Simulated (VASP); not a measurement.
A VASP calculation is set up with these files.

### INCAR
```
SYSTEM = SmMg3
PREC = Accurate
ENCUT = 400
EDIFF = 1E-6
NELM = 100
ALGO = Normal
LREAL = .FALSE.
LASPH = .TRUE.
ISMEAR = 0
SIGMA = 0.001
GGA = PE
LMAXMIX = 6
LWAVE = .FALSE.
LCHARG = .FALSE.
ISIF = 2
```

### POSCAR
```
SmMg3
1
    0.0000000000     3.6749600000     3.6749600000
    3.6749600000     0.0000000000     3.6749600000
    3.6749600000     3.6749600000     0.0000000000
Sm Mg
1 3
Direct
  0.0000000000   0.0000000000   0.0000000000
  0.5000000000   0.5000000000   0.5000000000
  0.7500000000   0.7500000000   0.7500000000
  0.2500000000   0.2500000000   0.2500000000
```

KPOINTS:
```
Automatic mesh
0
Gamma
2 2 2
0 0 0
```

POTCAR, in this order: Sm_3 Mg (PBE.64 set). Program: vasp_std.

Output of the run:

standard output:
```
 POSCAR found type information on POSCAR SmMg
 POSCAR found :  2 types and       4 ions
 Reading from existing POTCAR
 Reading from existing POTCAR
 LDA part: xc-table for (Slater+PW92), standard interpolation
 POSCAR, INCAR and KPOINTS ok, starting setup
 WAVECAR not read
 entering main loop
       N       E                     dE             d eps       ncg     rms          rms(c)
DAV:   1     0.668949219948E+02    0.66895E+02   -0.55197E+03    72   0.899E+02
DAV:   2    -0.709763783407E+01   -0.73993E+02   -0.72320E+02    84   0.214E+02
DAV:   3    -0.904053768169E+01   -0.19429E+01   -0.19229E+01    92   0.307E+01
DAV:   4    -0.906671795407E+01   -0.26180E-01   -0.26004E-01   100   0.303E+00
DAV:   5    -0.906732865508E+01   -0.61070E-03   -0.61037E-03    76   0.434E-01    0.319E+00
DAV:   6    -0.903109114919E+01    0.36238E-01   -0.45768E-02    88   0.820E-01    0.193E+00
DAV:   7    -0.900892397320E+01    0.22167E-01   -0.51436E-02    80   0.110E+00    0.151E-01
DAV:   8    -0.900780033725E+01    0.11236E-02   -0.31995E-03    88   0.344E-01    0.555E-02
DAV:   9    -0.900776702139E+01    0.33316E-04   -0.10268E-04    92   0.880E-02    0.227E-02
DAV:  10    -0.900776740343E+01   -0.38204E-06   -0.11434E-05    92   0.298E-02    0.311E-03
DAV:  11    -0.900776693653E+01    0.46691E-06   -0.56232E-07    68   0.770E-03
   1 F= -.90077669E+01 E0= -.90076705E+01  d E =-.192828E-03
```

OUTCAR:
```
------------------------ aborting loop because EDIFF is reached ----------------------------------------
  FORCE on cell =-STRESS in cart. coord.  units (eV):
  Direction    XX          YY          ZZ          XY          YZ          ZX
  --------------------------------------------------------------------------------------
  Total        0.3857915      0.3857915      0.3857915      0.0000000      0.0000000     -0.0000000
  in kB        6.2269503      6.2269503      6.2269503      0.0000000      0.0000000     -0.0000000
  external PRESSURE =       6.2269503 kB  Pullay stress =       0.0000000 kB
  volume of cell :       99.26
      direct lattice vectors                 reciprocal lattice vectors
     0.000000000  3.674960000  3.674960000    -0.136055903  0.136055903  0.136055903
     3.674960000  0.000000000  3.674960000     0.136055903 -0.136055903  0.136055903
     3.674960000  3.674960000  0.000000000     0.136055903  0.136055903 -0.136055903
 POSITION                                       TOTAL-FORCE (eV/Angst)
 -----------------------------------------------------------------------------------
      0.00000      0.00000      0.00000        -0.000000     -0.000000     -0.000000
      3.67496      3.67496      3.67496        -0.000000     -0.000000     -0.000000
      5.51244      5.51244      5.51244        -0.000000     -0.000000      0.000000
      1.83748      1.83748      1.83748         0.000000      0.000000      0.000000
 -----------------------------------------------------------------------------------
    total drift:                               -0.000000      0.000000      0.000000
  FREE ENERGIE OF THE ION-ELECTRON SYSTEM (eV)
  ---------------------------------------------------
  free  energy   TOTEN  =        -9.0077669365 eV

  energy  without entropy=       -9.0075741086  energy(sigma->0) =       -9.00767052
```
(Selected blocks of OUTCAR.)

### Question
Read input and log: which fault does this run have?
A. simple mixing (IMIX = 1) with AMIX above 1 overshoots
B. a metal was run with a tiny SIGMA on a coarse mesh
C. one atom is typed twice, on or next to the same site
D. NSW = 0, so the ions never move

### Answer
B, a metal was run with a tiny SIGMA on a coarse mesh. The run ends without an error. Against the sound run, the energy per atom (σ→0) rises by 0.149 eV/atom; the pressure rises by 0.37 GPa.

To mend it, set ISMEAR = 1, set SIGMA = 0.1, correct KPOINTS.
KPOINTS:
```
Automatic mesh
0
Gamma
6 6 6
0 0 0
```
The mended run (PBE GGA, plane waves, VASP's PBE PAW potentials (set 64)) converges, and its OSZICAR ends with
```
   1 F= -.96040814E+01 E0= -.96028772E+01  d E =-.361277E-02
```

The structure comes from a computed database's SmMg3 entry (Fm-3m); how it stands against other phases isn't given here. The cell was not relaxed at this level. The electron count is odd and the run is not spin-polarised, which forces a metal. The 4f electrons are frozen in the core of the lanthanide potential, so 4f levels, which can set the real gap, and their magnetism are missing.
